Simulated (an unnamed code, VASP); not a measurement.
# ZrAl15: VASP beside the unnamed code, part 2 of 2

One calculation is typed for both programs; each brings its own data sets. How far apart do they land? The cell is taken from a series of runs on this material, whose earlier steps may have relaxed, scaled, displaced or heated it; both programs get it as it stands.

VASP 6.6.1 and the unnamed code.

So far. Step 2 (VASP: single point, PBE): The run ends at a pressure of -0.02 GPa, with forces up to 0.018 eV/Å.

## Step 3: unnamed code: single point, PBE

Level of this step: the unnamed code beside VASP: Kohn-Sham DFT, plane waves, PBE (unnamed code).

The unnamed code runs on its default PAW (the set named soft_2) files.

The same cell, functional, mesh and smearing now go to the unnamed code, which takes its cutoff from its data sets.

The input, input.yaml:

```yaml
crystal:
  lattice:
    - [-4.0734014674, 4.0734014674, 4.0734014674]
    - [4.0734014674, -4.0734014674, 4.0734014674]
    - [4.0734014674, 4.0734014674, -4.0734014674]
  atoms:
    - { symbol: Al, position: [-0.0048103813, 0.2475948094, 0.7475948094] }
    - { symbol: Al, position: [0.0, 0.5, 0.5] }
    - { symbol: Al, position: [0.0048103813, 0.7524051906, 0.2524051906] }
    - { symbol: Al, position: [0.2475948094, -0.0048103813, 0.7475948094] }
    - { symbol: Al, position: [0.0, 0.0, 0.0] }
    - { symbol: Al, position: [0.2475948094, 0.2475948094, 0.4951896187] }
    - { symbol: Al, position: [0.2475948094, 0.5, 0.2524051906] }
    - { symbol: Al, position: [0.5, 0.7524051906, 0.7475948094] }
    - { symbol: Al, position: [0.2475948094, 0.7524051906, 0.0] }
    - { symbol: Al, position: [0.5, 0.0, 0.5] }
    - { symbol: Al, position: [0.5, 0.2475948094, 0.2524051906] }
    - { symbol: Al, position: [0.7524051906, 0.5, 0.7475948094] }
    - { symbol: Zr, position: [0.5, 0.5, 0.0] }
    - { symbol: Al, position: [0.7524051906, 0.7524051906, 0.5048103813] }
    - { symbol: Al, position: [0.7524051906, 0.0048103813, 0.2524051906] }
    - { symbol: Al, position: [0.7524051906, 0.2475948094, 0.0] }
kpoints:
  mp_grid: { grid: [6, 6, 6] }
scf:
  occupations: { method: fermi_dirac, width: 0.08 }
  n_extra_bands: 16
hamiltonian:
  xc: pbe
  pseudopotentials: { kind: paw }
output:
  forces: true
  stress: true
  dos:
    projected: true
    de: 0.05
    e_range: [-30, 12]
    method: { smearing: { sigma: 0.1, scheme: gaussian } }
```

On the command line:

```bash
$ dft run input.yaml --threads 4 --pin off --max-ram 14336MiB --backend cpu --events-out ev --progress --plain --runs-dir out
```

Numbers of over 12 decimals in the logs are rounded to 6 here.

Output:

```text
scf.n_extra_bands = 16 over 29 filled bands (N_el = 57.0): the run solves 45 bands
Engine: dft, x86_64-unknown-linux-gnu
Pseudopotentials: kind: paw
Pseudopotential: Al, paw, valence charge 3, recommended cutoff 420 eV (normal), Al.paw
Pseudopotential: Zr, paw, valence charge 12, recommended cutoff 420 eV (normal), Zr.paw
Functional definition: PBE
  parameter kappa = 0.804
  parameter beta = 0.066725
  exchange = pbe_x(kappa = kappa, mu = beta*pi^2/3)
  correlation = pbe_c(beta = beta)
Crystal: 16 atoms, lattice volume = 270.353 Å³
Basis set: ecut = 420 eV, 5281 PW (Γ), exchange–correlation on 96×96×96 points (8 copies of the dense FFT grid, shifted against one another)
Bands: 45, of which v1, the nominal top of the filled ones, is band 29 counted from 1 (28 counted from 0)
Symmetry: 48 space group operations
Space group: Im-3m (ITA 229), of the structure as read, at distance tolerance 6.5e-5 Å
k-points: 16 of 216
Non-local potential: Al, projectors of the file, l = 0: 2, l = 1: 2, l = 2: 1
Non-local potential: Zr, projectors of the file, l = 0: 3, l = 1: 2, l = 2: 2, l = 3: 2
PAW form: soft (Blöchl's): semilocal exchange-correlation on the pseudo side does not see the compensation charge
PAW one-centre angular grid: Al, 110 points (default); XC on 64 Gauss nodes
PAW one-centre angular grid: Zr, 590 points (default); XC on 64 Gauss nodes
Initial density: superposition of atomic densities (neutral atoms: chi_scale 0, normalization atom), corrected by the library's trained network
Initial wavefunctions: pseudopotential atomic-orbital guess
Functional: x = pbe(κ = 0.804, μ = 0.219515), c = pbe(β = 0.066725)
SCF iter   1: F=—  HF=-12247.706584 eV  |F-HF|=—  |Δ(HF+E_count)|=         —  Δρ=2.03e-3  dr2=3.19e-2  ethr=1.77e-3  ⟨swp⟩=6.5  Hψ=3430  notcnv=0  defer=8
preconditioner: auto → Kerker (q_TF=auto, 2.105 Å⁻¹)  [metal: Δε(μ)=0.017 eV  Ē_g=6.393 eV  σ=0.080 eV  W_gap=0.05  n_scr=42 (ndim 8)  ℏωp=15.8 eV  f_vac=0.000  D(μ)=5.98/eV (n_scr^D=42)]
SCF iter   2: F=—  HF=-12247.703906 eV  |F-HF|=—  |Δ(HF+E_count)|=   2.68e-3  Δρ=1.11e-3  dr2=5.53e-3  ethr=5.60e-5  ⟨swp⟩=1.1  Hψ=849  notcnv=0  defer=14
SCF iter   3: F=—  HF=-12247.703248 eV  |F-HF|=—  |Δ(HF+E_count)|=   6.58e-4  Δρ=2.99e-4  dr2=3.83e-4  ethr=9.70e-6  ⟨swp⟩=2.0  Hψ=1085  notcnv=0  defer=14
SCF iter   4: F=—  HF=-12247.703192 eV  |F-HF|=—  |Δ(HF+E_count)|=   5.59e-5  Δρ=4.08e-5  dr2=4.61e-6  ethr=6.72e-7  ⟨swp⟩=2.4  Hψ=1072  notcnv=0  defer=14
SCF iter   5: F=—  HF=-12247.703526 eV  |F-HF|=—  |Δ(HF+E_count)|=   3.34e-4  Δρ=4.38e-6  dr2=5.43e-8  ethr=1.75e-10  ⟨swp⟩=9.3  Hψ=3477  notcnv=0
SCF iter   6: F=-12247.703526 eV  HF=-12247.703526 eV  |F-HF|=9.24e-10  |Δ(HF+E_count)|=   7.75e-9  Δρ=7.76e-7  dr2=2.10e-9  ethr=9.53e-11  ⟨swp⟩=2.0  Hψ=1944  notcnv=0
SCF 1 converged in 6 iterations: F = -12247.703526 eV  dr2 = 2.10e-9
  greatest PAW one-centre occupation: 0.996 electrons in one spin orbital (limit 2), on the Zr atom at site 12 (counted from 0), in its partial waves of l = 0
SCF converged after 6 iterations
Free energy (F): -12247.703526 eV
Harris-Foulkes:  -12247.703526 eV  (|F-HF|=9.24e-10)
Internal energy: -12247.575538 eV  (E = F + TS)
E sigma→0 (E₀):  -12247.639532 eV
Entropy (-TS):   -0.127989 eV (-7.999 meV/atom)
Fermi energy:    8.425517 eV
--- Per-component energies (eV) ---
  E_band       = 20.032000
  E_kinetic    = 675.272364
  E_local      = -993.307314  (includes V_loc(G=0)·N_el)
  E_nonlocal   = 235.533044
  E_hartree    = 431.984251
  E_xc         = -757.914019
  E_vxc        = -625.707576  (∫ρ·V_xc dr)
  E_paw        = -9964.488697  (= ΣΔE_a)
  E_vpaw       = -135.725944  (= ΣTr[D̂ρ^β])
  E_aug_tail   = -0.000008  (compensation charges beyond the density's cutoff)
  E_ewald      = -1874.655157
  E_smearing   = -0.127989  (= −TS)
  E_closure    = 0.000000  (closes the sum)
  Σ components = -12247.703526   (vs F -12247.703526, Δ=0.00e0)
--- Forces (eV/Å), atoms counted from 1 ---
  atom   1  Al     0.00000000     0.01495715     0.01495715
  atom   2  Al     0.00000000     0.00000000    -0.00000000
  atom   3  Al    -0.00000000    -0.01495715    -0.01495715
  atom   4  Al     0.01495715    -0.00000000     0.01495715
  atom   5  Al     0.00000000    -0.00000000     0.00000000
  atom   6  Al     0.01495715     0.01495715     0.00000000
  atom   7  Al    -0.01495715    -0.00000000     0.01495715
  atom   8  Al     0.00000000     0.01495715    -0.01495715
  atom   9  Al    -0.01495715     0.01495715     0.00000000
  atom  10  Al     0.00000000     0.00000000    -0.00000000
  atom  11  Al    -0.00000000    -0.01495715     0.01495715
  atom  12  Al     0.01495715     0.00000000    -0.01495715
  atom  13  Zr    -0.00000000    -0.00000000    -0.00000000
  atom  14  Al    -0.01495715    -0.01495715     0.00000000
  atom  15  Al    -0.01495715     0.00000000    -0.01495715
  atom  16  Al     0.01495715    -0.01495715    -0.00000000
  max |Σ_I F_I| component: 1.91e-17 eV/Å
--- Stress (GPa, compression-positive) ---
        0.005931       0.000000       0.000000
        0.000000       0.005931      -0.000000
        0.000000       0.000000       0.005931
  P = ⅓ Tr σ = 0.0059 GPa (0.059 kbar)
--- Band table (eV; the first three rows and the last of 16) ---
  k-point 0: bands = [... 25 lower, 7.9461, 9.6179, 9.6179, 9.6456, 9.6456, 9.6456, 9.7736, 9.7736, ... 12 higher]
  k-point 1: bands = [... 25 lower, 8.3226, 8.3397, 8.3810, 8.5029, 9.0719, 9.5628, 9.6593, 9.7820, ... 12 higher]
  k-point 2: bands = [... 25 lower, 7.5457, 8.1277, 8.2429, 8.6492, 8.6984, 9.3715, 9.6864, 9.7972, ... 12 higher]
  k-point 15: bands = [... 25 lower, 7.5193, 7.5817, 7.5817, 7.5817, 8.2835, 8.2835, 8.2835, 8.4671, ... 12 higher]
```

It took 8.9 s on 4 threads of Intel Xeon at 2.50GHz (Skylake/Cascade Lake), shared host; peak memory 0.77 GiB.

## Step 4: Differences

Known differences besides the potentials themselves: the cutoff is 420 eV in the unnamed code and 500 eV in VASP. Total energies have different zeros and are not compared.

The two programs side by side:

```tsv
quantity	unnamed code	VASP	difference
pressure (GPa)	0.01	-0.02	+0.03
```

The largest component of a force difference here is 2 meV/Å.

## Step 5: Results

```json
{
  "difference in pressure (single point, PBE)": "0.028 GPa"
}
```

**Reading.** The difference in pressure is 0.028 GPa (single point, PBE), within the 1 GPa picked in this series as the mark of a large difference. 1 further pair of this series is not shown here. Such differences can come from data sets, numerical settings and the points named under the comparisons, not from the functional's error against experiment.

[Lines on the potential files, build, host, timing and source positions are cut from VASP's logs without a mark.]

[Logs are printed without paths, hosts, clocks, repeated set-up lines and the standing remarks that a program may print on its own settings, such as how far it seeks lower states.]

[Hosts, paths, dates, database ids (printed as entryN), source tags and the programs' standing remarks are cut or masked in the printed files.]

[VASP runs that did not converge can be left out without a line of their own.]
